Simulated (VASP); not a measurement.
# RPA total energies of KCl (Sylvite), part 2 of 6

How do cheaper functionals compare with the RPA for KCl (Sylvite), and at what cost? The scan starts from a database cell, scaled to the smallest volume of the series. The cell is of the rock-salt type, one of the forms listed for this formula. The start is a cell from a database of measured crystal structures.

VASP 6.6.1, plane waves and PAW; the level of theory is named at each step.

So far. Step 3 (Exact exchange, volume ratio 0.94): The Hartree-Fock energy on these orbitals is -7.2569 eV an atom. Step 4 (Empty bands, volume ratio 0.94): WAVECAR now holds 696 bands for 16 electrons. Its independent-particle dielectric tensor has xx, yy, zz = 2.6, 2.6, 2.6 on this mesh, which isn't tested for convergence in mesh or bands and lacks local fields.

### Step 5. RPA correlation, volume ratio 0.94

This step: RPA correlation on PBE orbitals; plane waves and PAW (K_sv_GW, Cl_GW) (VASP 6.6.1).

The RPA correlation energy follows from the response function on imaginary frequencies; VASP computes it for a row of response cutoffs and extrapolates.

Input file INCAR:

```
SYSTEM = KCl
PREC = Accurate
ENCUT = 300
ISMEAR = 0
SIGMA = 0.05
LREAL = .FALSE.
GGA = PE
NBANDS = 696
ALGO = ACFDT
ENCUTGW = 200
NOMEGA = 12
PRECFOCK = Fast
LWAVE = .FALSE.
LCHARG = .FALSE.
```

Input file POSCAR:

```
KCl
1.0
    0.0000000000      3.0822383035      3.0822383035
    3.0822383035      0.0000000000      3.0822383035
    3.0822383035      3.0822383035      0.0000000000
K Cl
1 1
Direct
    0.0000000000      0.0000000000      0.0000000000
    0.5000000000      0.5000000000      0.5000000000
```

Input file KPOINTS:

```
Automatic mesh
0
Gamma
4 4 4
0 0 0
```

The projector-augmented-wave data sets are K_sv_GW and Cl_GW (PBE family, release 64).

Run with:

```console
$ mpirun -np 8 vasp_std
```

Output:

```text
[banner, memory and clock lines left out]
running    8 mpi-ranks, on    1 nodes
 distrk:  each k-point on    8 cores,    1 groups
 distr:  one band on    1 cores,    8 groups

 POSCAR found type information on POSCAR K Cl
 POSCAR found :  2 types and       2 ions
 [... a notice as in an earlier step ...]

 LDA part: xc-table for (Slater+PW92), standard interpolation
 found WAVECAR, reading the header
 POSCAR, INCAR and KPOINTS ok, starting setup
 FFT: planning ... GRIDC
 FFT: planning ... GRID_SOFT
 FFT: planning ... GRID
 reading WAVECAR
 the WAVECAR file was read successfully
 initial charge from wavefunction
 available memory per node:     34.82 GB, setting MAXMEM to     35654

 The Fermi energy was updated, please check that it is located mid-gap
 values below the HOMO (VB) or above the LUMO (CB) will cause erroneous energies
 E-fermi :   2.4036

 the WAVEDER file was read successfully
 set NWRITE>2 for more details about minimax calculation
 number of imaginary grid points requested:      12
 number of distinct grids requested:  1
 quadrature errors minimized for energies in [ 0.541E+01, 0.325E+03 ]
 bosonic grid (T=0, re) determined with error: 0.3578E-09
 bosonic grid (re): 0.3578E-09
       1.0776       3.4206       6.3695      10.4807      16.5752
      25.9388      40.6641      64.2964     103.2457     170.7595
     302.9857     674.6962
energies w=
    0.000    1.078    0.000    3.421    0.000    6.370    0.000   10.481
    0.000   16.575    0.000   25.939    0.000   40.664    0.000   64.296
    0.000  103.246    0.000  170.760    0.000  302.986    0.000  674.696
 responsefunction array rank=     392
 LDA part: xc-table for (Slater+PW92), standard interpolation

 min. memory requirement per mpi rank    143.2 MB, per node   1145.9 MB

 allocating   2 responsefunctions rank=   392
 shmem allocating  12 responsefunctions rank=   392
 response function shared by NCSHMEM nodes    1
 Doing            2  frequencies on each core in blocks of           12
NQ=   1    0.0000    0.0000    0.0000,
|.........|.........|.........|.........
 performed       4227000 updates of chi_q(r,r)
 total number of BLAS operations       3886.23 Gflops
NQ=   2    0.2500    0.0000    0.0000,
|.........|.........|.........|.........
 performed       8454000 updates of chi_q(r,r)
 total number of BLAS operations       8465.81 Gflops
NQ=   3    0.5000    0.0000    0.0000,
|.........|.........|.........|.........
 performed      12681000 updates of chi_q(r,r)
 total number of BLAS operations      13045.39 Gflops
NQ=   4    0.2500    0.2500    0.0000,
|.........|.........|.........|.........
 performed      16908000 updates of chi_q(r,r)
 total number of BLAS operations      17800.84 Gflops
NQ=   5    0.5000    0.2500    0.0000,
|.........|.........|.........|.........
 performed      21135000 updates of chi_q(r,r)
 total number of BLAS operations      22607.16 Gflops
NQ=   6   -0.2500    0.2500    0.0000,
|.........|.........|.........|.........
 performed      25362000 updates of chi_q(r,r)
 total number of BLAS operations      27464.61 Gflops
NQ=   7    0.5000    0.5000    0.0000,
|.........|.........|.........|.........
 performed      29589000 updates of chi_q(r,r)
 total number of BLAS operations      32555.49 Gflops
NQ=   8   -0.2500    0.5000    0.2500,
|.........|.........|.........|.........
 performed      33816000 updates of chi_q(r,r)
 total number of BLAS operations      37438.60 Gflops
 entering main loop
```

Wall time 2.1 min (8 MPI ranks of Intel Xeon 6975P-C (Granite Rapids), shared host); peak memory 1.9 GiB.

From OUTCAR (step 5):

```text
   k-points           NKPTS =      8   k-points in BZ     NKDIM =     64   number of bands    NBANDS=    696

   NELECT =      16.0000    total number of electrons

 E-fermi :   2.4036

 Hartree contr. to MP2          -10.226421      0.000000

 Hartree contr. to MP2           -5.108762      0.000000

 Hartree contr. to MP2           -1.286366      0.000000

 Hartree contr. to MP2           -2.551631      0.000000

      cutoff energy     smooth cutoff   RPA   correlation   Hartree contr. to MP2

      cutoff energy     smooth cutoff   RPA   correlation   Hartree contr. to MP2
---------------------------------------------------------------------------------
            200.000           160.000      -19.4845106053      -27.3165111812
            190.476           152.381      -19.2713305094      -27.0728055604
            181.406           145.125      -19.0467853070      -26.8144067517
            172.768           138.214      -18.8078466832      -26.5373950308
            164.541           131.632      -18.5573245380      -26.2446866678
            156.705           125.364      -18.2949475045      -25.9354563586
            149.243           119.394      -18.0191214786      -25.6074283296
            142.136           113.709      -17.7342490436      -25.2653469975
  linear regression

  converged value                          -22.0848262006      -30.3717186301

[... 7 parts as in an earlier step ...]

[... 2 further parts left out ...]
```

Numbers from this step:

```yaml
rpa_correlation_energy: -22.08 eV
```

Extrapolated by the program to an infinite response cutoff, the correlation energy is -11.042 eV an atom. With exact exchange the total is -18.2993 eV an atom.

### Step 6. Comparison: r2SCAN, volume ratio 0.94

This step: r2SCAN; plane waves and PAW (K_sv_GW, Cl_GW) (VASP 6.6.1).

For comparison the same cell is computed with r2SCAN.

Input file INCAR:

```
SYSTEM = KCl
PREC = Accurate
ENCUT = 300
EDIFF = 1E-06
NELM = 100
ISMEAR = 0
SIGMA = 0.05
LREAL = .FALSE.
ALGO = Normal
METAGGA = R2SCAN
LASPH = .TRUE.
NBANDS = 14
LWAVE = .FALSE.
LCHARG = .FALSE.
KPAR = 8
```

POSCAR is that of step 5.

KPOINTS is that of step 5.

Run with:

```console
$ mpirun -np 8 vasp_std
```

Output:

```text
[banner, memory and clock lines left out]
running    8 mpi-ranks, on    1 nodes
 distrk:  each k-point on    1 cores,    8 groups
 distr:  one band on    1 cores,    1 groups

 POSCAR found type information on POSCAR K Cl
 POSCAR found :  2 types and       2 ions
 [... a notice as in an earlier step ...]

|                                                                             |
|               ----> ADVICE to this user running VASP <----                  |
|                                                                             |
|     You enforced a specific xc type in the INCAR file but a different       |
|     [... a line on the potential file left out ...]
|     I HOPE YOU KNOW WHAT YOU ARE DOING!                                     |
|                                                                             |

 LDA part: xc-table for (None), standard interpolation
 POSCAR, INCAR and KPOINTS ok, starting setup
 FFT: planning ... GRIDC
 FFT: planning ... GRID_SOFT
 FFT: planning ... GRID
 WAVECAR not read
 entering main loop
       N       E                     dE             d eps       ncg     rms          rms(c)
DAV:   1     0.103264212226E+03    0.10326E+03   -0.45855E+03   224   0.672E+02
DAV:   2    -0.169124497513E+02   -0.12018E+03   -0.11039E+03   386   0.288E+02
DAV:   3    -0.248357101918E+02   -0.79233E+01   -0.78765E+01   364   0.813E+01
DAV:   4    -0.249889305498E+02   -0.15322E+00   -0.15314E+00   276   0.980E+00
DAV:   5    -0.249923795866E+02   -0.34490E-02   -0.34484E-02   350   0.181E+00    0.357E+00
DAV:   6    -0.189693107825E+02    0.60231E+01   -0.14693E+00   284   0.126E+01    0.227E+00
DAV:   7    -0.189164629707E+02    0.52848E-01   -0.34349E-01   328   0.447E+00    0.146E+00
DAV:   8    -0.189279370611E+02   -0.11474E-01   -0.18968E-02   256   0.131E+00    0.520E-01
DAV:   9    -0.189334743622E+02   -0.55373E-02   -0.48892E-03   256   0.712E-01    0.150E-01
DAV:  10    -0.189340136730E+02   -0.53931E-03   -0.20279E-03   308   0.289E-01    0.552E-02
DAV:  11    -0.189338968406E+02    0.11683E-03   -0.33858E-04   310   0.168E-01    0.146E-02
DAV:  12    -0.189338950272E+02    0.18133E-05   -0.27982E-05   290   0.440E-02    0.289E-03
DAV:  13    -0.189338930237E+02    0.20036E-05   -0.11116E-06   212   0.101E-02    0.549E-04
DAV:  14    -0.189338926292E+02    0.39451E-06   -0.12840E-07   142   0.452E-03
   1 F= -.18933893E+02 E0= -.18933893E+02  d E =-.176421E-18
```

It took 6.4 s on 8 MPI ranks; peak memory 1.1 GiB; 46 s of CPU time.

OUTCAR, selected parts (step 6):

```text
   NELECT =      16.0000    total number of electrons

 E-fermi :  -0.4274

 k-point     1 :       0.0000    0.0000    0.0000
  band No.  band energies     occupation
    ...
      4     -11.4964      2.00000
      5     -11.4964      2.00000
      6      -0.7297      2.00000
      7      -0.7297      2.00000
      8      -0.7297      2.00000
      9       5.3349      0.00000
     10       8.3161      0.00000
     11       8.3161      0.00000
     12       8.3161      0.00000
     13       9.3831      0.00000
    ...

  Total        0.4124119      0.4124119      0.4124119      0.0000000     -0.0000000      0.0000000
  in kB       11.2827018     11.2827018     11.2827018      0.0000000     -0.0000000      0.0000000
  external PRESSURE =      11.2827018 kB  Pullay stress =       0.0000000 kB

 POSITION                                       TOTAL-FORCE (eV/Angst)
 -----------------------------------------------------------------------------------
      0.00000      0.00000      0.00000        -0.000000     -0.000000     -0.000000
      3.08224      3.08224      3.08224         0.000000      0.000000      0.000000
 -----------------------------------------------------------------------------------
    total drift:                                0.000000      0.000000      0.000000

  FREE ENERGIE OF THE ION-ELECTRON SYSTEM (eV)
  ---------------------------------------------------
  free  energy   TOTEN  =       -18.9338926292 eV

  energy  without entropy=      -18.9338926292  energy(sigma->0) =      -18.93389263

[... 8 parts as in an earlier step ...]

[... 8 further parts left out ...]
```

The PAW data sets were made with PBE, which is usual practice but a small mismatch for other functionals.

Numbers from this step:

| Quantity | Value |
| --- | --- |
| free energy (TOTEN) | -18.93 eV |
| Fermi energy | -0.4274 eV |
| pressure | 1.128 GPa |
| gap on the k-mesh | 6.065 eV |
| least direct gap on the k-mesh | 6.065 eV |

Its energy is -9.4669 eV an atom, on a zero of its own.

### Step 7. Orbitals for comparison: HSE06, volume ratio 0.94

This step: PBE; plane waves and PAW (K_sv_GW, Cl_GW) (VASP 6.6.1).

A hybrid converges faster from good orbitals, so a cheap PBE run writes WAVECAR first.

Input file INCAR:

```
SYSTEM = KCl
PREC = Accurate
ENCUT = 300
EDIFF = 1E-05
NELM = 100
ISMEAR = 0
SIGMA = 0.05
LREAL = .FALSE.
ALGO = Normal
GGA = PE
NBANDS = 14
LORBIT = 11
LWAVE = .TRUE.
LCHARG = .FALSE.
KPAR = 8
```

POSCAR is that of step 6.

KPOINTS is that of step 6.

Run with:

```console
$ mpirun -np 8 vasp_std
```

Output:

```text
[banner, memory and clock lines left out]
running    8 mpi-ranks, on    1 nodes
 distrk:  each k-point on    1 cores,    8 groups
 distr:  one band on    1 cores,    1 groups

 POSCAR found type information on POSCAR K Cl
 POSCAR found :  2 types and       2 ions
 [... a notice as in an earlier step ...]

 LDA part: xc-table for (Slater+PW92), standard interpolation
 POSCAR, INCAR and KPOINTS ok, starting setup
 FFT: planning ... GRIDC
 FFT: planning ... GRID_SOFT
 FFT: planning ... GRID
 WAVECAR not read
 entering main loop
       N       E                     dE             d eps       ncg     rms          rms(c)
[... 10 cycles as in an earlier step ...]
DAV:  11    -0.924139654363E+01   -0.12478E-05   -0.12970E-05   242   0.405E-02
   1 F= -.92413965E+01 E0= -.92413965E+01  d E =-.867142E-13
 writing wavefunctions
```

Elapsed: 2.2 s, on 8 MPI ranks; peak memory 1.2 GiB; 12 s of CPU time.

Parts of OUTCAR (step 7):

```text
   NELECT =      16.0000    total number of electrons

 E-fermi :  -0.0602

 k-point     1 :       0.0000    0.0000    0.0000
  band No.  band energies     occupation
    ...
      4     -10.8143      2.00000
      5     -10.8143      2.00000
      6      -0.3023      2.00000
      7      -0.3023      2.00000
      8      -0.3023      2.00000
      9       5.1066      0.00000
     10       8.0937      0.00000
     11       8.0937      0.00000
     12       8.0937      0.00000
     13       8.9874      0.00000
    ...

  Total        0.6554123      0.6554123      0.6554123      0.0000000      0.0000000     -0.0000000
  in kB       17.9306707     17.9306707     17.9306707      0.0000000      0.0000000     -0.0000000
  external PRESSURE =      17.9306707 kB  Pullay stress =       0.0000000 kB

 POSITION                                       TOTAL-FORCE (eV/Angst)
 -----------------------------------------------------------------------------------
      0.00000      0.00000      0.00000         0.000000      0.000000      0.000000
      3.08224      3.08224      3.08224        -0.000000      0.000000     -0.000000
 -----------------------------------------------------------------------------------
    total drift:                                0.000000      0.000000      0.000000

  FREE ENERGIE OF THE ION-ELECTRON SYSTEM (eV)
  ---------------------------------------------------
  free  energy   TOTEN  =        -9.2413965436 eV

  energy  without entropy=       -9.2413965436  energy(sigma->0) =       -9.24139654

[... 8 parts as in an earlier step ...]

[... 9 further parts left out ...]
```

Numbers from this step:

| Quantity | Value |
| --- | --- |
| free energy (TOTEN) | -9.241 eV |
| Fermi energy | -0.0602 eV |
| pressure | 1.793 GPa |
| gap on the k-mesh | 5.409 eV |
| least direct gap on the k-mesh | 5.409 eV |

The run ends at a pressure of 1.79 GPa.

### Step 8. Comparison: HSE06, volume ratio 0.94

This step: HSE06; plane waves and PAW (K_sv_GW, Cl_GW) (VASP 6.6.1).

For comparison the same cell is computed with HSE06.

Input file INCAR:

```
SYSTEM = KCl
PREC = Accurate
ENCUT = 300
EDIFF = 1E-06
NELM = 100
ISMEAR = 0
SIGMA = 0.05
LREAL = .FALSE.
ALGO = Normal
LHFCALC = .TRUE.
AEXX = 0.25
GGA = PE
HFSCREEN = 0.2
LASPH = .TRUE.
NBANDS = 14
PRECFOCK = Fast
LWAVE = .FALSE.
LCHARG = .FALSE.
KPAR = 8
```

POSCAR is that of step 7.

KPOINTS is that of step 7.

The WAVECAR or CHGCAR of an earlier step is read.

Run with:

```console
$ mpirun -np 8 vasp_std
```

Output:

```text
[banner, memory and clock lines left out]
running    8 mpi-ranks, on    1 nodes
 distrk:  each k-point on    1 cores,    8 groups
 distr:  one band on    1 cores,    1 groups

 POSCAR found type information on POSCAR K Cl
 POSCAR found :  2 types and       2 ions
 [... a notice as in an earlier step ...]

 LDA part: xc-table for (Slater+PW92), standard interpolation
 found WAVECAR, reading the header
 POSCAR, INCAR and KPOINTS ok, starting setup
 FFT: planning ... GRIDC
 FFT: planning ... GRID_SOFT
 FFT: planning ... GRID
 reading WAVECAR
 the WAVECAR file was read successfully
 initial charge from wavefunction
 entering main loop
       N       E                     dE             d eps       ncg     rms          rms(c)
DAV:   1    -0.103379032225E+02   -0.10338E+02   -0.10902E-01   332   0.406E+00    0.533E-01
DAV:   2    -0.103390226791E+02   -0.11195E-02   -0.24999E-03   346   0.391E-01    0.365E-01
DAV:   3    -0.103388100068E+02    0.21267E-03   -0.21462E-04   316   0.132E-01    0.205E-01
DAV:   4    -0.103387506719E+02    0.59335E-04   -0.59516E-05   336   0.675E-02    0.122E-01
DAV:   5    -0.103387317084E+02    0.18963E-04   -0.90031E-06   308   0.270E-02    0.720E-02
DAV:   6    -0.103387249513E+02    0.67571E-05   -0.32657E-06   302   0.165E-02    0.424E-02
DAV:   7    -0.103387227461E+02    0.22052E-05   -0.12225E-06   214   0.100E-02    0.251E-02
DAV:   8    -0.103387220543E+02    0.69179E-06   -0.63543E-07   190   0.886E-03
   1 F= -.10338722E+02 E0= -.10338722E+02  d E =-.301664E-12
```

Wall time 11 s (8 MPI ranks); peak memory 1.8 GiB; 85 s of CPU time.

Parts of OUTCAR (step 8):

```text
   k-points           NKPTS =      8   k-points in BZ     NKDIM =     64   number of bands    NBANDS=     14

   NELECT =      16.0000    total number of electrons

  exchange ACFDT corr.  =         0.00000000  see jH, gK, PRB 81, 115126

 E-fermi :  -1.0770

 k-point     1 :       0.0000    0.0000    0.0000
  band No.  band energies     occupation
    ...
      4     -12.5202      2.00000
      5     -12.5198      2.00000
      6      -1.3126      2.00000
      7      -1.3126      2.00000
      8      -1.3125      2.00000
      9       5.4486      0.00000
     10       8.6716      0.00000
     11       8.6716      0.00000
     12       8.6717      0.00000
     13       9.7057      0.00000
    ...

 POSITION                                       TOTAL-FORCE (eV/Angst)
 -----------------------------------------------------------------------------------
      0.00000      0.00000      0.00000        -0.000000      0.000000      0.000000
      3.08224      3.08224      3.08224         0.000000     -0.000000     -0.000000
 -----------------------------------------------------------------------------------
    total drift:                               -0.000006     -0.000006     -0.000005

  FREE ENERGIE OF THE ION-ELECTRON SYSTEM (eV)
  ---------------------------------------------------
  free  energy   TOTEN  =       -10.3387220543 eV

  energy  without entropy=      -10.3387220543  energy(sigma->0) =      -10.33872205

[... 7 parts as in an earlier step ...]

[... 8 further parts left out ...]
```

The k-mesh is coarse for exact exchange; levels may shift by about 0.1 eV on a finer one.

Numbers from this step:

```yaml
free_energy_toten: -10.34 eV
fermi_energy: -1.077 eV
gap_on_the_k_mesh: 6.761 eV
least_direct_gap_on_the_k_mesh: 6.761 eV
```

Its energy is -5.1694 eV an atom, on a zero of its own.

### Step 9. Orbitals, volume ratio 0.97

This step: PBE; plane waves and PAW (K_sv_GW, Cl_GW) (VASP 6.6.1).

The same chain follows at a volume ratio of 0.97.

Input file INCAR:

```
SYSTEM = KCl
PREC = Accurate
ENCUT = 300
EDIFF = 1E-08
NELM = 100
ISMEAR = 0
SIGMA = 0.05
LREAL = .FALSE.
ALGO = Normal
GGA = PE
NBANDS = 14
LORBIT = 11
LWAVE = .TRUE.
LCHARG = .FALSE.
KPAR = 8
```

Input file POSCAR:

```
KCl
1.0
    0.0000000000      3.1146853016      3.1146853016
    3.1146853016      0.0000000000      3.1146853016
    3.1146853016      3.1146853016      0.0000000000
K Cl
1 1
Direct
    0.0000000000      0.0000000000      0.0000000000
    0.5000000000      0.5000000000      0.5000000000
```

KPOINTS is that of step 8.

Run with:

```console
$ mpirun -np 8 vasp_std
```

Output:

```text
[... set-up lines as in an earlier step ...]
 entering main loop
       N       E                     dE             d eps       ncg     rms          rms(c)
DAV:   1     0.107385885801E+03    0.10739E+03   -0.48172E+03   224   0.653E+02
DAV:   2    -0.269822784914E+01   -0.11008E+03   -0.10046E+03   334   0.283E+02
DAV:   3    -0.964407338955E+01   -0.69458E+01   -0.69011E+01   370   0.753E+01
DAV:   4    -0.973051096606E+01   -0.86438E-01   -0.86374E-01   296   0.787E+00
[...]
DAV:  16    -0.926163294847E+01    0.30410E-07   -0.51935E-09   190   0.500E-04    0.113E-04
DAV:  17    -0.926163297286E+01   -0.24393E-07   -0.12628E-09   142   0.360E-04    0.114E-04
DAV:  18    -0.926163297187E+01    0.99089E-09   -0.23202E-10   142   0.205E-04
   1 F= -.92616330E+01 E0= -.92616330E+01  d E =-.500659E-12
 writing wavefunctions
```

Wall time 2.6 s (8 MPI ranks); peak memory 1.2 GiB; 15 s of CPU time.

From OUTCAR (step 9):

```text
  Total        0.4173863      0.4173863      0.4173863     -0.0000000     -0.0000000      0.0000000
  in kB       11.0656327     11.0656327     11.0656327     -0.0000000     -0.0000000      0.0000000
  external PRESSURE =      11.0656327 kB  Pullay stress =       0.0000000 kB

 POSITION                                       TOTAL-FORCE (eV/Angst)
 -----------------------------------------------------------------------------------
      0.00000      0.00000      0.00000         0.000000      0.000000      0.000000
      3.11469      3.11469      3.11469         0.000000      0.000000     -0.000000
 -----------------------------------------------------------------------------------
    total drift:                                0.000000      0.000000      0.000000

  FREE ENERGIE OF THE ION-ELECTRON SYSTEM (eV)
  ---------------------------------------------------
  free  energy   TOTEN  =        -9.2616329719 eV

  energy  without entropy=       -9.2616329719  energy(sigma->0) =       -9.26163297

[... 1 part as in an earlier step ...]

[... 2 further parts left out ...]
[key lines of the parts left out:]
E-fermi :  -0.2437
```

The run ends at a pressure of 1.11 GPa.

(Continued in part 3 of 6.)

[Lines on the potential files, build, host, timing and source positions are cut from VASP's logs without a mark.]

[Logs are printed without paths, hosts, clocks, repeated set-up lines and the standing remarks that a program may print on its own settings, such as how far it seeks lower states.]

[Hosts, paths, dates, database ids (printed as entryN), source tags and the programs' standing remarks are cut or masked in the printed files.]

[Pressures printed for these runs are not shown converged in the cutoff: they can be off by several GPa and have the wrong sign.]
